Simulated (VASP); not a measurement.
# Be3V (Pm-3m) in VASP: relaxation of cell and atoms with PBE

Aim: the relaxation of cell and atoms of Be3V with PBE.

Program: VASP 6.6.1. These are calculated values, not measurements. Logs are shortened: lines on timing, memory, paths and dates and some standing lists are left out, and cuts for length are marked.

### Step 1. Starting point

Symmetry: Pm-3m, No. 221, cubic system. Conventional cell: a = 3.333 Å, b = 3.333 Å, c = 3.333 Å, α = 90.00°, β = 90.00°, γ = 90.00°. Be (site symmetry 4/mmm) is surrounded by 8 Be at 2.36 Å and 4 V at 2.36 Å. V (site symmetry m-3m) has 12 Be at 2.36 Å as nearest neighbours.

The cell was built by a generator and needn't be a form met in nature.

### Step 2. Relaxation of cell and atoms, PBE, collinear spin, ferromagnetic start

Contents of INCAR:

```
SYSTEM = Be3V
PREC     = Accurate       ! precision mode
ENCUT    = 600            ! plane-wave cutoff, eV
EDIFF    = 1E-7           ! SCF threshold, eV
ISMEAR   = 1              ! smearing method
SIGMA    = 0.1            ! smearing width, eV
LREAL    = .False.        ! projectors in reciprocal space
LASPH    = .True.         ! aspherical terms in the spheres
NELM     = 100            ! most SCF steps
ALGO     = Normal         ! electronic algorithm
ISIF     = 3              ! what is computed and relaxed
LWAVE    = .False.        ! write WAVECAR
LCHARG   = .False.        ! write CHGCAR
ISPIN    = 2              ! spin polarisation
MAGMOM   = 0 0 0 2        ! initial moments
LORBIT   = 11             ! projections on sites
LMAXMIX  = 4              ! l up to which the mixer works
GGA      = PE             ! functional
IBRION   = 2              ! ionic algorithm
NSW      = 60             ! ionic steps
EDIFFG   = -0.01          ! ionic threshold
```

Contents of KPOINTS:

```
Automatic mesh
0
Gamma
  8 8 8
  0 0 0
```

Contents of POSCAR:

```
Be3V
1.0
    3.3333928800      0.0000000000      0.0000000000
    0.0000000000      3.3333928800      0.0000000000
    0.0000000000      0.0000000000      3.3333928800
Be V
3 1
Direct
    0.0000000000      0.5000000000      0.5000000000
    0.5000000000      0.0000000000      0.5000000000
    0.5000000000      0.5000000000      0.0000000000
    0.0000000000      0.0000000000      0.0000000000
```

Potentials or basis: VASP PAW PBE potentials, release 64 (Be, V_sv).

Started as:

```
> cat potpaw_PBE.64/Be/POTCAR potpaw_PBE.64/V_sv/POTCAR > POTCAR
> mpirun -np 1 vasp_std > vasp.out
```

OUTCAR:

```text
SYSTEM = Be3V
   PREC = Accurate
   ENCUT = 600
   EDIFF = 1E-7
   ISMEAR = 1
   LREAL = .False.
   LASPH = .True.
   NELM = 100
   ISIF = 3
   ISPIN = 2
   LORBIT = 11
   GGA = PE
   IBRION = 2
   NSW = 60
   EDIFFG = -0.01

 ion  position               nearest neighbor table
   1  0.000  0.500  0.500-   2 2.36   3 2.36   4 2.36   3 2.36   4 2.36   2 2.36   4 2.36   4 2.36
                             2 2.36   3 2.36   3 2.36   2 2.36
   2  0.500  0.000  0.500-   1 2.36   3 2.36   4 2.36   3 2.36   4 2.36   1 2.36   3 2.36   3 2.36
                             1 2.36   4 2.36   4 2.36   1 2.36
   3  0.500  0.500  0.000-   1 2.36   2 2.36   4 2.36   1 2.36   2 2.36   2 2.36   4 2.36   2 2.36
                             1 2.36   4 2.36   1 2.36   4 2.36
   4  0.000  0.000  0.000-   1 2.36   2 2.36   3 2.36   1 2.36   2 2.36   1 2.36   3 2.36   1 2.36
                             2 2.36   3 2.36   2 2.36   3 2.36

  LATTYP: Found a simple cubic cell.
 ALAT       =     3.3333928800

  Lattice vectors:

 A1 = (   3.3333928800,   0.0000000000,   0.0000000000)
 A2 = (   0.0000000000,   3.3333928800,   0.0000000000)
 A3 = (   0.0000000000,   0.0000000000,   3.3333928800)

Analysis of symmetry for initial positions (statically):
=====================================================================
 Subroutine PRICEL returns:
 Original cell was already a primitive cell.

 Routine SETGRP: Setting up the symmetry group for a
 simple cubic supercell.

 Subroutine GETGRP returns: Found 48 space group operations
 (whereof 48 operations were pure point group operations)
 out of a pool of 48 trial point group operations.

The static configuration has the point symmetry O_h .

Analysis of symmetry for dynamics (positions and initial velocities):
=====================================================================
 Subroutine PRICEL returns:
 Original cell was already a primitive cell.

 Routine SETGRP: Setting up the symmetry group for a
 simple cubic supercell.

 Subroutine GETGRP returns: Found 48 space group operations
 (whereof 48 operations were pure point group operations)
 out of a pool of 48 trial point group operations.

The dynamic configuration has the point symmetry O_h .

Analysis of structural, dynamic, and magnetic symmetry:
=====================================================================
 Subroutine PRICEL returns:
 Original cell was already a primitive cell.

 Routine SETGRP: Setting up the symmetry group for a
 simple cubic supercell.

 Subroutine GETGRP returns: Found 48 space group operations
 (whereof 48 operations were pure point group operations)
 out of a pool of 48 trial point group operations.

The overall configuration has the point symmetry O_h .

 Subroutine INISYM returns: Found 48 space group operations
 (whereof 48 operations are pure point group operations),
 and found     1 'primitive' translations

----------------------------------------------------------------------------------------

                                     Primitive cell

  volume of cell :      37.0390

  direct lattice vectors                    reciprocal lattice vectors
     3.333392880  0.000000000  0.000000000     0.299994641  0.000000000  0.000000000
     0.000000000  3.333392880  0.000000000     0.000000000  0.299994641  0.000000000
     0.000000000  0.000000000  3.333392880     0.000000000  0.000000000  0.299994641

  length of vectors
     3.333392880  3.333392880  3.333392880     0.299994641  0.299994641  0.299994641

  position of ions in fractional coordinates (direct lattice)
     0.000000000  0.500000000  0.500000000
     0.500000000  0.000000000  0.500000000
     0.500000000  0.500000000  0.000000000
     0.000000000  0.000000000  0.000000000

  ion indices of the primitive-cell ions
   primitive index   ion index
                 1           1
                 2           2
                 3           3
                 4           4

----------------------------------------------------------------------------------------

 KPOINTS: Automatic mesh

Automatic generation of k-mesh.
 Grid dimensions read from file:
 generate k-points for:    8    8    8

 Generating k-lattice:

  Cartesian coordinates                     Fractional coordinates (reciprocal lattice)
     0.037499330  0.000000000  0.000000000     0.125000000  0.000000000  0.000000000
     0.000000000  0.037499330  0.000000000     0.000000000  0.125000000  0.000000000
     0.000000000  0.000000000  0.037499330     0.000000000  0.000000000  0.125000000
[... 46 lines left out ...]
   NGXF,Y,Z  is equivalent  to a cutoff of  27.93, 27.93, 27.93 a.u.
 SYSTEM =  Be3V
   PREC   = accura    normal or accurate (medium, high low for compatibility)
   ISTART =      0    job   : 0-new  1-cont  2-samecut
   ICHARG =      2    charge: 1-file 2-atom 10-const
   ISPIN  =      2    spin polarized calculation?
   LNONCOLLINEAR =      F non collinear calculations
   LSORBIT =      F    spin-orbit coupling
   LASPH  =      T    aspherical Exc in radial PAW
   ENCUT  =  600.0 eV  44.10 Ry    6.64 a.u.   6.66  6.66  6.66*2*pi/ulx,y,z
   NELM   =    100;   NELMIN=  2; NELMDL= -5     # of ELM steps
   EDIFF  = 0.1E-06   stopping-criterion for ELM
   LREAL  =      F    real-space projection
   EDIFFG = -.1E-01   stopping-criterion for IOM
   NSW    =     60    number of steps for IOM
   IBRION =      2    ionic relax: 0-MD 1-quasi-New 2-CG
   NFREE  =      1    steps in history (QN), initial steepest desc. (CG)
   ISIF   =      3    stress and relaxation
   ISYM   =      2    0-nonsym 1-usesym 2-fastsym
   POTIM  = 0.5000    time-step for ionic-motion
   TEBEG  =    0.0;   TEEND  =   0.0 temperature during run
   PSTRESS=    0.0 pullay stress
   NELECT =      19.0000    total number of electrons
   NUPDOWN=      -1.0000    fix difference up-down
   EMIN   =  10.00;   EMAX   =-10.00  energy-range for DOS
   EFERMI =   0.00;   METHOD = LEGACY
   ISMEAR =     1;   SIGMA  =   0.10  broadening in eV -4-tet -1-fermi 0-gaus
   EFERMI_NEDOS =   21; number of points for ismear=-14 and -15
   IALGO  =     38    algorithm
   IMIX   =      4    mixing-type and parameters
     AMIX     =   0.40;   BMIX     =  1.00
     AMIX_MAG =   1.60;   BMIX_MAG =  1.00
  volume/ion in A,a.u.               =       9.26        62.49
  Fermi-wavevector in a.u.,A,eV,Ry     =   1.310508  2.476500 23.367054  1.717430
  Thomas-Fermi vector in A             =   2.441033
   LORBIT       =     11    0 simple, 1 ext, 2 COOP (PROOUT), +10 PAW based schemes
   GGA     = PE    functional components
   LHFCALC =     F    Hartree Fock is set to
   AEXX    =    0.0000 exact exchange contribution
   IVDW    =     0    specifies the selected vdW correction
   LEPSILON=     F    determine dielectric tensor
   LRPA    =     F    only Hartree local field effects (RPA)
 conjugate gradient relaxation of ions
 spin polarized calculation
 Methfessel and Paxton  Order N= 1 SIGMA  =   0.10
  energy-cutoff  :      600.00
  volume of cell :       37.04
 maximum number of plane-waves:      1258
 NGX is ok and might be reduce to    28
   NGX = 13   NGY = 13   NGZ = 13

--------------------------------------- Ionic step        1  -------------------------------------------

 number of electron      18.9999991 magnetization      -0.0156196

 number of electron      18.9999991 magnetization       0.0034045

 Free energy of the ion-electron system (eV)
  ---------------------------------------------------
  ext. energy  EPLUGINS =         0.00000000
  ---------------------------------------------------
  free energy    TOTEN  =       -20.72426378 eV

  energy without entropy =      -20.72063921  energy(sigma->0) =      -20.72305559

------------------------ aborting loop because EDIFF is reached ----------------------------------------

  FORCE on cell =-STRESS in cart. coord.  units (eV):
  Direction    XX          YY          ZZ          XY          YZ          ZX
  --------------------------------------------------------------------------------------
  -------------------------------------------------------------------------------------
  Total        0.9735914      0.9735914      0.9735914     -0.0000000      0.0000000      0.0000000
  in kB       42.1141263     42.1141263     42.1141263     -0.0000000      0.0000000      0.0000000
  external PRESSURE =      42.1141263 kB  Pullay stress =       0.0000000 kB
[... 63 lines left out ...]
--------------------------------------- Ionic step        3  -------------------------------------------

 number of electron      18.9999997 magnetization       0.0059214

 Free energy of the ion-electron system (eV)
  ---------------------------------------------------
  ext. energy  EPLUGINS =         0.00000000
  ---------------------------------------------------
  free energy    TOTEN  =       -20.73752799 eV

  energy without entropy =      -20.73394862  energy(sigma->0) =      -20.73633487

 E-fermi :   6.8626     XC(G=0): -11.3298

 val. band max:        6.8611582655   @ k =   0.3750   0.2500   0.1250
 cond. band min:       6.8672243083   @ k =   0.5000   0.2500   0.1250
 fundamental gap:      0.0060660428
 Fermi energy:         6.8626190543

 spin component 1

 k-point     1 :       0.0000    0.0000    0.0000
  band No.  band energies     occupation
      1     -56.5694      1.00000
      2     -30.4186      1.00000
      3     -30.4186      1.00000
      4     -30.4186      1.00000
      5      -1.9092      1.00000
      6       5.5950      1.00000
      7       5.5950      1.00000
      8       7.1323     -0.00046
      9       7.1323     -0.00046
     10       7.1323     -0.00046
     11       8.1308     -0.00000
     12       8.1308     -0.00000
     13       8.1308     -0.00000
     14      13.9941      0.00000
[... 379 lines left out ...]
      3     -30.4596      1.00000
      4     -30.4162      1.00000
      5       1.6149      1.00000
      6       2.5871      1.00000
      7       4.3280      1.00000
      8       4.6309      1.00000
      9       6.2402      1.00000
     10       6.5103      1.00000
     11       8.8702      0.00000
     12       8.8762      0.00000
     13       9.6637      0.00000
     14      12.6497      0.00000

 [... further k-points ...]

 spin component 2

 k-point     1 :       0.0000    0.0000    0.0000
  band No.  band energies     occupation
      1     -56.5648      1.00000
      2     -30.4140      1.00000
      3     -30.4140      1.00000
      4     -30.4140      1.00000
      5      -1.9085      1.00000
      6       5.5968      1.00000
      7       5.5968      1.00000
      8       7.1330     -0.00044
      9       7.1330     -0.00044
     10       7.1330     -0.00044
     11       8.1363     -0.00000
     12       8.1363     -0.00000
     13       8.1363     -0.00000
     14      13.9943      0.00000
[... 422 lines left out ...]
  FREE ENERGIE OF THE ION-ELECTRON SYSTEM (eV)
  ---------------------------------------------------
  free  energy   TOTEN  =       -20.7375279901 eV

  energy  without entropy=      -20.7339486240  energy(sigma->0) =      -20.73633487

 reached required accuracy - stopping structural energy minimisation

 total charge

# of ion       s       p       d       tot
------------------------------------------
    1        0.453   0.691   0.000   1.145
    2        0.453   0.691   0.000   1.145
    3        0.453   0.691   0.000   1.145
    4        2.271   6.255   3.143  11.669
--------------------------------------------------
tot          3.632   8.329   3.143  15.103

 magnetization (x)

# of ion       s       p       d       tot
------------------------------------------
    1       -0.000   0.000   0.000   0.000
    2       -0.000   0.000   0.000   0.000
    3       -0.000   0.000   0.000   0.000
    4        0.000   0.000   0.005   0.005
--------------------------------------------------
tot          0.000   0.000   0.005   0.005
```

It took 90 s on 1 thread of Intel Xeon Platinum 8488C (Sapphire Rapids), shared host; peak memory 0.2 GiB.

What came out:

```
Free energy                                           : -20.7375 eV
Relaxed volume                                        : 9.52 Å³/atom
Relaxed cell                                          : a = 3.364 Å, b = 3.364 Å, c = 3.364 Å, α = 90.00°, β = 90.00°, γ = 90.00°
Space group after relaxing (to 0.05 Å)                : Pm-3m (No. 221)
Energy gained by relaxing                             : 3.3 meV/atom
Ionic steps                                           : 3
Pressure after relaxing                               : 0.0 GPa
Band gap on the k mesh                                : none (metal or under the smearing width)
Net moment                                            : 0.01 μB per cell
Valence electrons inside the program's atomic spheres : Be 1.15; V 11.67
```

The path:
```
step  energy change (eV)  largest force (eV/Å)  pressure (GPa)  volume (Å³)
   1              0.0000                0.0000            4.21        37.04
   2             -0.0123                0.0000           -1.19        38.36
   3             -0.0133                0.0000            0.04        38.06
```

Final structure:
```cif
data_structure
_symmetry_space_group_name_H-M 'P 1'
_symmetry_Int_Tables_number 1
_cell_length_a 3.3638
_cell_length_b 3.3638
_cell_length_c 3.3638
_cell_angle_alpha 90.000
_cell_angle_beta 90.000
_cell_angle_gamma 90.000
_cell_volume 38.06
loop_
_atom_site_label
_atom_site_type_symbol
_atom_site_fract_x
_atom_site_fract_y
_atom_site_fract_z
_atom_site_occupancy
Be1 Be 0.00000 0.50000 0.50000 1
Be2 Be 0.50000 0.00000 0.50000 1
Be3 Be 0.50000 0.50000 0.00000 1
V1 V 0.00000 0.00000 0.00000 1
```
